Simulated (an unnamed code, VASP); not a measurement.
## One calculation of Ti2O, two programs

File INCAR:

```
SYSTEM = Ti2O
ALGO = Normal
EDIFF = 1E-7
ENCUT = 520
GGA = PS
ISIF = 2
ISMEAR = -1
LASPH = .TRUE.
LCHARG = .FALSE.
LREAL = .FALSE.
LWAVE = .FALSE.
NBANDS = 22
NELM = 80
PREC = Accurate
SIGMA = 0.05
```

Contents of KPOINTS:

```
k-points
0
G
  10 10 6
  0 0 0
```

Contents of POSCAR:

```
Ti2O
1.0
    2.9194000000      0.0000000000      0.0000000000
   -1.4597000000      2.5282745638      0.0000000000
    0.0000000000      0.0000000000      4.7130000000
Ti O
2 1
Direct
    0.3420910000      0.6617090000      0.7291450000
    0.6720700000      0.3432450000      0.2837040000
    0.0126580000      0.0112720000      0.0012250000
```

File input.yaml:

```yaml
crystal:
  lattice:
    - [2.9194, 0.0, 0.0]
    - [-1.4597, 2.5282745638, 0.0]
    - [0.0, 0.0, 4.713]
  atoms:
    - { symbol: Ti, position: [0.342091, 0.661709, 0.729145] }
    - { symbol: Ti, position: [0.67207, 0.343245, 0.283704] }
    - { symbol: O, position: [0.012658, 0.011272, 0.001225] }
hamiltonian:
  xc: pbesol
  pseudopotentials: { kind: paw }
kpoints:
  mp_grid: { grid: [10, 10, 6] }
scf:
  occupations: { method: fermi_dirac, width: 0.05 }
output:
  forces: true
  stress: true
  eigenvalues: true
  write_density: true
  write_potential: true
  elf: true
  volumetric_format: npy
```

Change from the starting cell: atoms moved at random, drawn with an rms of 0.05 Å.

Alike in both runs: task single point; functional PBEsol; k mesh 10 × 10 × 6; occupations fermi-dirac, width 0.05 eV; no spin polarisation.

|  | VASP | unnamed code |
| --- | --- | --- |
| version | VASP 6.6.1 | unnamed code |
| potentials or method | VASP PAW PBE potentials, release 64 (Ti_sv, O) | unnamed-code PAW |
| plane-wave cutoff (eV) | 520 | 420 |
| valence electrons in the cell | 30 | 30 |

|  | VASP | unnamed code | unnamed code less VASP |
| --- | --- | --- | --- |
| gap on the k mesh at the Fermi level (eV) | none | none | - |
| pressure (GPa) | 4.8 | 4.6 | -0.23 |
| largest component of the traceless stress (GPa) | 2.92 | 2.91 | -0.015 |
| rms of the force components (eV/Å) | 0.555 | 0.576 | +0.0211 |

Atom by atom the forces differ by 0.023 eV/Å (rms over components). A gap of «none» marks a metal or a gap that the smearing closes.

Caveats: semilocal functionals often make such compounds metallic where correlation or magnetic order opens a gap, which also shifts bond lengths; the PAW data sets were made with another functional, which shifts forces and pressure a little (VASP); the pressure holds a Pulay correction of +0.4 GPa for the finite cutoff (unnamed code); the PAW data sets come from PBE, with cores solved anew for the run's functional, which leaves a small shift of forces and pressure (unnamed code).

Cost of the runs:

- unnamed code: 14 s of wall time on 1 thread of an Intel Xeon at 2.3 GHz, started by `dft run input.yaml --threads 1 --pin off --max-ram 3584MiB --backend cpu --events-out ev --progress --plain --runs-dir out`.

Each run was timed once on a host shared with other jobs, which can slow it. A time includes anything else that the run computed. The unnamed code was a development build.
